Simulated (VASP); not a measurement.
Data:

```xyz
3
Lattice="2.0420 -3.5369 0.0000 2.0420 3.5369 0.0000 0.0000 0.0000 5.3829" Properties=species:S:1:pos:R:3 pbc="T T T"
Te     2.0420     1.1790     1.3632
Te     2.0420    -1.1790     4.0197
Pt     2.0420    -3.5369     0.0000
```

Level of theory: PBE GGA, VASP's PBE PAW potentials (set 64) (plane waves; VASP). Settings: 480 eV cut-off, 8×8×6 Γ-centred mesh, first-order Methfessel-Paxton smearing of 0.10 eV, potentials Te Pt.

Each relaxation starts from this cell; other phases were not tried.

Question: The cell is relaxed at 15 GPa. What happens?

Answer: The volume per atom goes from 25.92 to 21.68 Å³ (-16.4 %), and the cell becomes a = 3.9684 Å, b = 3.9684 Å, c = 4.7687 Å, α = 90.00°, β = 90.00°, γ = 120.00°, space group P-3m1.

Question: The cell is relaxed at 20 GPa. What happens?

Answer: The volume per atom goes from 25.92 to 20.99 Å³ (-19.0 %), and the cell becomes a = 3.940 Å, b = 3.940 Å, c = 4.684 Å, α = 90.00°, β = 90.00°, γ = 120.00°, space group P-3m1.

Failed runs are left out, and for metals the shear rows, which the mesh's noise covers.

The compound is PtTe2 in the 1T layered structure.
